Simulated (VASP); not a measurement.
VASP runs on Cs2CaBr4 (space group I4/mmm) share one base input (LDA (Ceperley-Alder, Perdew-Zunger), plane waves, VASP's LDA PAW potentials (set 64)) and change the settings named in each case.

**POSCAR**
```
Cs2CaBr4
1
   -2.8394600000     2.8394600000     9.0607500000
    2.8394600000    -2.8394600000     9.0607500000
    2.8394600000     2.8394600000    -9.0607500000
Cs Ca Br
2 1 4
Direct
  0.3578400000   0.3578400000   0.0000000000
  0.6421600000   0.6421600000   0.0000000000
  0.0000000000   0.0000000000   0.0000000000
  0.1596800000   0.1596800000   0.0000000000
  0.8403200000   0.8403200000   0.0000000000
  0.5000000000   0.0000000000   0.5000000000
  0.0000000000   0.5000000000   0.5000000000
```

INCAR:
```
SYSTEM = Cs2CaBr4
PREC = Accurate; ENCUT = 300; LREAL = .FALSE.
LASPH = .TRUE.
EDIFF = 1E-6; NELM = 100; ALGO = Normal
LMAXMIX = 4
ISMEAR = 0; SIGMA = 0.01
ISIF = 2
LWAVE = .FALSE.; LCHARG = .FALSE.
```

**KPOINTS**
```
K-points
0
G
3 3 3
```

POTCAR, in this order: Cs_sv Ca_sv Br (LDA.64 set). Program: vasp_std.

| change | E(σ→0) (eV/atom) | pressure (GPa) | largest force (eV/Å) |
|---|---|---|---|
| base run | -3.7494 | -1.84 | 0.170 |
| GGA = PS, POTCAR Cs_sv Ca_sv Br (PBE.64 set) | -3.5609 | ? | ? |
| GGA_COMPAT = .FALSE., LNONCOLLINEAR = .TRUE., LSORBIT = .TRUE., MAGMOM = 0.0 0.0 0.0 0.0 0.0 0.0 0.0 0.0 0.0 0.0 0.0 0.0 0.0 0.0 0.0 0.0 0.0 0.0 0.0 0.0 0.0, program vasp_ncl | -3.8076 | -1.84 | 0.168 |
| KPOINTS 7×7×7 Γ-centred mesh | -3.7499 | -1.85 | 0.170 |

Q: Fill in the missing entries.

A: 
- GGA = PS, POTCAR Cs_sv Ca_sv Br (PBE.64 set), pressure (GPa): -0.70
- GGA = PS, POTCAR Cs_sv Ca_sv Br (PBE.64 set), largest force (eV/Å): 0.091

Energies of different potentials or functionals have different zeros.  Unless said otherwise, spin-orbit coupling is left out, though it shifts the bands of the heavy elements here. At 300 eV the pressure can carry a Pulay error.

Left out are runs that ran out of time, are held back, or changed the cell or the kind of run, fixed moments of cells without a moment, rows past the twelfth, gaps on odd meshes, pressures of charged cells and columns that move by less than the noise.

The structure comes from a computed database's Cs2CaBr4 entry (I4/mmm); how it stands against other phases isn't given here. The cell was not relaxed at this level, forces remain on its atoms.
